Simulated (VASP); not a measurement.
Here is a VASP 6.6.1 calculation.

File INCAR:

```
  PREC = Accurate
  ENCUT = 520
  EDIFF = 1E-7
  ISMEAR = 0
  SIGMA = 0.05
  LREAL = F
  LASPH = T
  NELM = 80
  ALGO = Normal
  ISIF = 2
  LWAVE = F
  LCHARG = F
  ISPIN = 2
  MAGMOM = -0.42 0 0
  LORBIT = 11
  LMAXMIX = 4
  LDAU = T
  LDAUTYPE = 2
  LDAUL = 2 -1
  LDAUU = 2 0
  LDAUJ = 0 0
  LDAUPRINT = 1
  NBANDS = 22
```

Contents of KPOINTS:

```
Automatic mesh
0
Gamma
  7 7 7
```

POSCAR

```
TaO2
1.0
    1.5280424400      0.8822157100      4.6198478000
   -1.5280424400      0.8822157100      4.6198478000
    0.0000000000     -1.7644314300      4.6198478000
Ta O
1 2
Direct
    0.0000000000      0.0000000000      0.0000000000
    0.2520000000      0.2520000000      0.2520000000
    0.7480000000      0.7480000000      0.7480000000
```

Potentials or basis: VASP PAW LDA potentials, release 64 (Ta_pv, O).

Launch:

```sh
$ cat potpaw_LDA.64/Ta_pv/POTCAR potpaw_LDA.64/O/POTCAR > POTCAR
$ mpirun -np 1 vasp_std > vasp.out
```

**Question.** Predict the net moment.

**Answer.** -0.15 μB per cell.

**Question.** What does it give for the pressure?

**Answer.** -9.3 GPa.

**Question.** What does it give for the largest force?

**Answer.** 0.875 eV/Å.

**Question.** Estimate the site moments.

**Answer.** Ta -0.11; O -0.01 μB.

Forces on the atoms (eV/Å):
```
Ta   0.000  0.000  0.000
O    0.000  0.000  0.875
O    0.000  0.000 -0.875
```

Spin-orbit coupling is left out, which matters for the levels of Ta. The state reached can hang on the start; a lower one may exist.

Cost: the LDA+U single point behind this (3 atoms in its input) took 1.9 min (wall time) on one MPI rank of Intel Xeon Platinum 8488C (Sapphire Rapids). The host was shared, so the time is rough.
